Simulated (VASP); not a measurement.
Consider the following.

```yaml
crystal:
  lattice:
    - [2.56786, 0.00000, 0.00000]
    - [0.00000, 2.56786, 0.00000]
    - [0.00000, 0.00000, 29.61536]
  atoms:
    - { symbol: Cu, position: [0.50000, 0.00000, 0.28618] }
    - { symbol: Cu, position: [0.00000, 0.50000, 0.34576] }
    - { symbol: Cu, position: [0.50000, 0.00000, 0.40751] }
    - { symbol: Cu, position: [0.00000, 0.50000, 0.46926] }
    - { symbol: Cu, position: [0.50000, 0.00000, 0.53074] }
    - { symbol: Cu, position: [0.00000, 0.50000, 0.59249] }
    - { symbol: Cu, position: [0.50000, 0.00000, 0.65424] }
    - { symbol: Cu, position: [0.00000, 0.50000, 0.71382] }
```

The numbers are results of PBE GGA, VASP's PBE PAW potentials (set 64) (plane waves; VASP), not measurements. Settings: PREC = Normal, 400 eV cut-off, 11×11×1 Γ-centred mesh, first-order Methfessel-Paxton smearing of 0.10 eV, potentials Cu.

Q: Predict the energy per atom (σ→0), band gap (on the k-mesh) with the smallest direct gap where there is one.

A: 
```json
{
 "band gap (on the k-mesh)": "none (metal, semimetal or under 0.01 eV)",
 "energy per atom (σ→0)": "-3.586 eV/atom"
}
```

The absolute energy has meaning only against runs of the same code, potentials and settings.

The cell is a thin slab with vacuum, built from Cu (fcc): (100) face.
